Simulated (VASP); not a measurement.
# NbAs2: structure and properties in VASP, part 2 of 5

How well does optB86b-vdW reproduce what experiment finds for NbAs2? The cell is relaxed first, and properties follow on it. The start is a cell from a database of measured crystal structures.

VASP 6.6.1, plane waves and PAW; the level of theory is named at each step.

So far. Step 2 (Relaxing cell and atoms (optB86b-vdW)): It ends with a largest force of 0.006 eV/Å and a pressure of 0.00 GPa. The volume lies +0.8 % from that of the database's start.

The database entry behind the starting cell differs from later determinations by our own check (b about 0.4 % long), so it need not match the best structure at ambient conditions.

## (3) Single point with fields (optB86b-vdW)

Level of this step: optB86b-vdW; plane waves and PAW (Nb_sv, As) (VASP).

The relaxed cell gets a fresh self-consistent run, on a basis set for its own volume, to fix the density and to check the remaining stress.

Input file INCAR:

```
SYSTEM = NbAs2
PREC = Accurate
ENCUT = 400
EDIFF = 1E-06
NELM = 100
ISMEAR = 0
SIGMA = 0.05
LREAL = .FALSE.
ALGO = Normal
GGA = MK
AGGAC = 0
LUSE_VDW = .TRUE.
PARAM1 = 0.1234
PARAM2 = 1
LASPH = .TRUE.
NBANDS = 29
LORBIT = 11
LWAVE = .FALSE.
LCHARG = .TRUE.
ISIF = 2
LELF = .TRUE.
LVHAR = .TRUE.
```

Input file POSCAR:

```
NbAs2
1.0
    0.0000000000     -3.3954269903      0.0000000000
   -4.7113772301      1.6977134952      0.0001648936
   -0.8578096760      1.6977134952     -6.8120314301
Nb As
2 4
Direct
    0.8430244161      0.8816078105      0.8044410217
    0.1569755839      0.1183921895      0.1955589783
    0.5940717459      0.2968785973      0.8912648945
    0.4059282541      0.7031214027      0.1087351055
    0.1412102462      0.7538551822      0.5285653101
    0.8587897538      0.2461448178      0.4714346899
```

Input file KPOINTS:

```
Automatic mesh
0
Gamma
7 7 7
0 0 0
```

Potentials, in the order of the species: Nb_sv and As (PBE family, release 64).

Run with:

```console
$ mpirun -np 4 vasp_std
```

Log:

```text
[banner, memory and clock lines left out]
running    4 mpi-ranks, on    1 nodes
 distrk:  each k-point on    4 cores,    1 groups
 distr:  one band on    1 cores,    4 groups

 POSCAR found type information on POSCAR NbAs
 POSCAR found :  2 types and       6 ions
 [... a notice as in an earlier step ...]

 [... a notice as in an earlier step ...]

 LDA part: xc-table for (Slater+PW92), standard interpolation
|                                                                             |
|           W    W    AA    RRRRR   N    N  II  N    N   GGGG   !!!           |
|           W    W   A  A   R    R  NN   N  II  NN   N  G    G  !!!           |
|           W    W  A    A  R    R  N N  N  II  N N  N  G       !!!           |
|           W WW W  AAAAAA  RRRRR   N  N N  II  N  N N  G  GGG   !            |
|           WW  WW  A    A  R   R   N   NN  II  N   NN  G    G                |
|           W    W  A    A  R    R  N    N  II  N    N   GGGG   !!!           |
|                                                                             |
|     The number of bands has been changed from the values supplied in        |
|     The orbitals not found in the WAVECAR file will be initialized with     |
|     random numbers, which is usually adequate. For correlated               |
|     calculations, however, you should redo the groundstate calculation.     |
|     I found NBANDS = 29. Now, NBANDS = 32.                                  |
|                                                                             |

 POSCAR, INCAR and KPOINTS ok, starting setup
 FFT: planning ... GRIDC
 FFT: planning ... GRID_SOFT
 FFT: planning ... GRID
 WAVECAR not read
 entering main loop
       N       E                     dE             d eps       ncg     rms          rms(c)
DAV:   1     0.336450996845E+03    0.33645E+03   -0.19968E+04  6544   0.111E+03
DAV:   2    -0.607430110116E+01   -0.34253E+03   -0.33005E+03  8552   0.383E+02
DAV:   3    -0.309098155666E+02   -0.24836E+02   -0.24337E+02 10136   0.798E+01
DAV:   4    -0.331470421650E+02   -0.22372E+01   -0.22271E+01 10808   0.219E+01
DAV:   5    -0.331907665080E+02   -0.43724E-01   -0.43708E-01  9344   0.276E+00    0.115E+01
DAV:   6    -0.316764387736E+02    0.15143E+01   -0.88078E+00  9760   0.167E+01    0.402E+00
DAV:   7    -0.314395486063E+02    0.23689E+00   -0.14248E+00  9856   0.672E+00    0.287E+00
DAV:   8    -0.314113894012E+02    0.28159E-01   -0.17048E-01  9064   0.262E+00    0.731E-01
DAV:   9    -0.314134429606E+02   -0.20536E-02   -0.27468E-02 10944   0.833E-01    0.363E-01
DAV:  10    -0.314135035470E+02   -0.60586E-04   -0.39346E-03  9280   0.443E-01    0.690E-02
DAV:  11    -0.314135028974E+02    0.64963E-06   -0.35070E-04  9624   0.125E-01    0.302E-02
DAV:  12    -0.314135053757E+02   -0.24783E-05   -0.33065E-05  8360   0.350E-02    0.573E-03
DAV:  13    -0.314135055842E+02   -0.20851E-06   -0.46609E-06  8312   0.114E-02
   1 F= -.31413506E+02 E0= -.31413205E+02  d E =-.601824E-03
```

It took 42 s on 4 MPI ranks of AMD EPYC 9R45, shared host; peak memory 1.2 GiB; 2.8 min of CPU time.

From OUTCAR (step 3):

```text
  LATTYP: Found a base centered monoclinic cell.
 ALAT       =     9.4227544660
 B/A-ratio  =     0.3603433585
 C/A-ratio  =     0.8306086475
 COS(beta)  =    -0.4923971409

The static configuration has the point symmetry C_2h.

 Found    100 irreducible k-points:

   k-points           NKPTS =    100   k-points in BZ     NKDIM =    100   number of bands    NBANDS=     32

   dimension x,y,z NGX =    24 NGY =   36 NGZ =   48
   dimension x,y,z NGXF=    48 NGYF=   72 NGZF=   96

   ENCUT  =  400.0 eV  29.40 Ry    5.42 a.u.   5.54  8.17 11.53*2*pi/ulx,y,z

   NELECT =      46.0000    total number of electrons

 E-fermi :   8.0126

 k-point     1 :       0.0000    0.0000    0.0000
  band No.  band energies     occupation
    ...
     19       6.3444      2.00000
     20       6.3522      2.00000
     21       6.9746      2.00000
     22       7.2278      2.00000
     23       7.8561      1.99999
     24       8.8749      0.00000
     25       9.2787      0.00000
     26      10.0401      0.00000
     27      10.8781      0.00000
     28      10.9318      0.00000
    ...

 k-point     2 :       0.1429    0.0000   -0.0000
  band No.  band energies     occupation
    ...
     19       6.0935      2.00000
     20       6.3039      2.00000
     21       6.6396      2.00000
     22       6.8276      2.00000
     23       7.7346      2.00000
     24       9.1450      0.00000
     25       9.2840      0.00000
     26       9.8430      0.00000
     27      10.3097      0.00000
     28      10.9456      0.00000
    ...

Total vdW correction in eV:      5.8307185

  Total        0.0036655     -0.0067678     -0.0170745     -0.0000000      0.0000000     -0.0028040
  in kB        0.0538922     -0.0995030     -0.2510372     -0.0000000      0.0000000     -0.0412251
  external PRESSURE =      -0.0988826 kB  Pullay stress =       0.0000000 kB

 POSITION                                       TOTAL-FORCE (eV/Angst)
 -----------------------------------------------------------------------------------
     -4.84364      0.00000     -5.47973        -0.001233      0.000000     -0.001082
     -0.72554      0.00000     -1.33213         0.001233     -0.000000      0.001082
     -2.16324      0.00000     -6.07128        -0.001584     -0.000000      0.005841
     -3.40594      0.00000     -0.74059         0.001584      0.000000     -0.005841
     -4.00510      1.69771     -3.60048         0.003223     -0.000000     -0.003321
     -1.56408     -1.69771     -3.21139        -0.003223      0.000000      0.003321
 -----------------------------------------------------------------------------------
    total drift:                               -0.000000      0.000000     -0.000000

  FREE ENERGIE OF THE ION-ELECTRON SYSTEM (eV)
  ---------------------------------------------------
  free  energy   TOTEN  =       -31.4135055842 eV

  energy  without entropy=      -31.4129037605  energy(sigma->0) =      -31.41320467

Total vdW correction in eV:      5.8307283

 total charge
# of ion       s       p       d       tot
------------------------------------------
    1        2.156   6.017   2.484  10.656
    2        2.156   6.017   2.484  10.656
    3        1.231   1.521   0.055   2.807
    4        1.231   1.521   0.055   2.807
    5        1.242   1.492   0.061   2.795
    6        1.242   1.492   0.061   2.795
--------------------------------------------------
tot          9.258  18.059   5.198  32.515

[... 2 parts as in an earlier step ...]

[... 7 further parts left out ...]
```

This step gave:

```
SCF cycles : 13
bands      : 32
pressure   : -0.009888 GPa
```

Valence electrons inside each PAW sphere by angular momentum. Sphere charges, by row:

```
atom  s (e)  p (e)  d (e)  tot (e)
 Nb1  2.156  6.017  2.484    10.66
 Nb2  2.156  6.017  2.484    10.66
 As3  1.231  1.521  0.055    2.807
 As4  1.231  1.521  0.055    2.807
 As5  1.242  1.492  0.061    2.795
 As6  1.242  1.492  0.061    2.795
```

ELF in the ac plane of the conventional cell at fractional y = 0.000, with atoms of Nb and As within 0.2 Å of it. It is the smooth field of the valence electrons, not physical close to the nuclei.

Ten even steps from '_' (0.04) to '@' (0.88), each cell a mean:
```
::----::....::**%%@@##==::==######%%%%**::....::::::
::----..____::++####++--==####++**%%@@**::::++**++::
::::::______::==++==--==##%%##++%%@@@@====######**::
......______..::------**%%@@%%%%@@@@**--########++..
..________::--------==##%%@@@@@@@@**::==########--__
..____..--++**++--::--++**######++::..++######==::..
::__..==##@@%%##==....::::----::::....--====--==++==
==--++%%@@@@@@**::____________..::::::....--**@@%%##
**##%%####%%##==..____________..::--::::==##@@@@@@%%
%%%%%%****##**--..____________..::::::--**@@%%%%%%%%
@@@@##**##%%++::..::....______........==####****%%@@
%%%%@@@@@@##--::::--::..____________::++##****##%%##
**%%@@@@##==..::::::..____________..--##%%%%%%%%**++
==####++--::::..............______::++%%@@@@%%++::::
::----==****++::..::==++++++==--::--++##%%##==..____
....==########::::**%%%%%%%%##++----==++==::________
__::**######**::**@@@@@@@@@@%%++------::..________..
..==########==++@@@@%%##%%%%##==------::..____....::
..==####**----%%@@%%++**####==--==****--..____::----
::--==--::..==%%%%##**####==::++##%%##==..__..::----
::::........--##%%%%%%##==::==##@@%%##==......::::--
```
Columns run along a (9.4 Å), rows up along c (7.8 Å), edges of the conventional cell, whose origin can differ from the input's. Atoms in or near the plane, at fractional coordinates: Nb at (0.16, 0.20), Nb at (0.84, 0.80), As at (0.41, 0.11), As at (0.59, 0.89), As at (0.86, 0.47), As at (0.14, 0.53).

Electrostatic potential energy in the ac plane of the conventional cell at fractional y = 0.000, with atoms of Nb and As within 0.2 Å of it. With pseudopotentials it is smooth inside the atoms' cores, unlike the true potential.

Ten even steps from '_' (-62 eV) to '@' (4 eV), each cell a mean:
```
@@@@@@@@@@@@@@@@%%%%%%@@@@%%**--::::**@@@@@@%%##%%%%
@@@@@@@@@@@@@@@@@@@@@@@@@@**--++++--##@@%%**==--++%%
@@@@@@@@@@@@@@@@@@@@@@@@%%==--##====%%%%**..____::##
@@@@@@@@@@@@@@@@@@@@@@@@%%--::--==%%@@##..______--%%
@@@@@@@@@@@@@@@@@@@@@@@@%%**++**%%@@%%==______..**@@
@@@@@@@@@@@@@@@@@@@@@@@@@@@@%%@@@@@@%%==____..++%%@@
@@@@@@@@%%%%%%@@@@@@@@@@@@@@@@@@@@@@%%**====##%%@@@@
@@@@%%**====**@@@@@@@@@@@@@@@@@@@@@@@@%%%%%%%%%%%%@@
@@%%++----::++@@@@@@@@@@@@@@@@@@@@@@@@@@@@%%**++++%%
%%**--****::**@@@@@@@@@@@@@@@@@@@@@@@@@@%%++--::--##
%%==--++--==%%@@@@@@@@@@@@@@@@@@@@@@@@@@++--**==--##
%%++----++%%@@@@@@@@@@@@@@@@@@@@@@@@@@%%--==**--++%%
@@%%####%%@@@@@@@@@@@@@@@@@@@@@@@@@@@@##--::--++%%@@
@@@@@@%%%%####%%@@@@@@@@@@@@@@@@@@@@@@%%****##%%@@@@
@@@@%%**--::--##@@@@@@@@@@@@@@@@@@@@@@@@@@@@@@@@@@@@
@@%%++..____::##@@@@@@%%##%%@@@@@@@@@@@@@@@@@@@@@@@@
@@##::______--%%@@%%++----##@@@@@@@@@@@@@@@@@@@@@@@@
%%++______..**%%%%==--==::**@@@@@@@@@@@@@@@@@@@@@@@@
%%++....::**%%%%++--##++--##@@@@@@@@@@@@@@@@@@@@@@@@
%%##++++##%%@@%%==--==--**@@@@@@@@@@@@@@@@@@@@@@@@@@
@@%%%%@@@@@@@@%%++----**%%@@@@##****%%@@@@@@@@@@@@@@
```
Columns run along a (9.4 Å; values clipped at the 3rd and 97th percentile), rows up along c (7.8 Å), edges of the conventional cell, whose origin can differ from the input's. Atoms in or near the plane, at fractional coordinates: Nb at (0.16, 0.20), Nb at (0.84, 0.80), As at (0.41, 0.11), As at (0.59, 0.89), As at (0.86, 0.47), As at (0.14, 0.53).

Valence density in the ac plane of the conventional cell at fractional y = 0.000, with atoms of Nb and As within 0.2 Å of it. It is the smooth field of the valence electrons, not physical close to the nuclei.

Values in e/Å³, 11 rows by 16 columns, each cell a mean:
```
0.2 0.2 0.1 0.1 0.2 0.4 0.3 0.2 0.4 0.3 0.4 0.5 0.2 0.5 1.0 0.5
0.2 0.1 0.1 0.1 0.1 0.2 0.2 0.4 0.5 0.1 0.5 0.4 1.3 4.5 4.0 0.8
0.1 0.1 0.1 0.1 0.2 0.2 0.2 0.3 0.4 0.4 0.3 0.4 3.2 5.4 2.3 0.3
0.1 0.2 0.3 0.5 0.3 0.2 0.1 0.1 0.1 0.1 0.1 0.3 1.0 0.9 0.4 0.2
0.3 0.5 0.2 0.5 0.3 0.1 0.1 0.1 0.1 0.1 0.2 0.2 0.3 0.5 0.6 0.5
0.5 0.4 0.2 0.5 0.2 0.1 0.1 0.1 0.1 0.1 0.1 0.2 0.4 0.2 0.2 0.6
0.4 0.5 0.5 0.3 0.2 0.2 0.1 0.1 0.1 0.1 0.1 0.2 0.5 0.4 0.4 0.3
0.2 0.4 1.3 1.8 0.6 0.2 0.1 0.2 0.2 0.1 0.1 0.3 0.4 0.3 0.1 0.1
0.2 1.9 5.8 4.3 0.7 0.3 0.5 0.5 0.4 0.2 0.2 0.2 0.1 0.1 0.1 0.1
0.5 2.7 3.9 1.4 0.4 0.6 0.1 0.4 0.4 0.2 0.2 0.2 0.1 0.1 0.1 0.2
0.3 0.5 0.4 0.2 0.4 0.5 0.4 0.4 0.3 0.4 0.5 0.3 0.1 0.1 0.2 0.2
```
Columns run along a (9.4 Å), rows up along c (7.8 Å), edges of the conventional cell, whose origin can differ from the input's. Atoms in or near the plane, at fractional coordinates: Nb at (0.16, 0.20), Nb at (0.84, 0.80), As at (0.41, 0.11), As at (0.59, 0.89), As at (0.86, 0.47), As at (0.14, 0.53).

In this run the pressure is -0.01 GPa, small enough to go on.

(Continued in part 3 of 5.)

[Lines on the potential files, build, host, timing and source positions are cut from VASP's logs without a mark.]

[Logs are printed without paths, hosts, clocks, repeated set-up lines and the standing remarks that a program may print on its own settings, such as how far it seeks lower states.]

[Hosts, paths, dates, database ids (printed as entryN), source tags and the programs' standing remarks are cut or masked in the printed files.]

[A measured line is paired with the nearest computed mode of its activity, which favours agreement.]

[In band tables of VASP the shares of atoms and orbitals are scaled to a sum of 1 inside the atoms' spheres.]
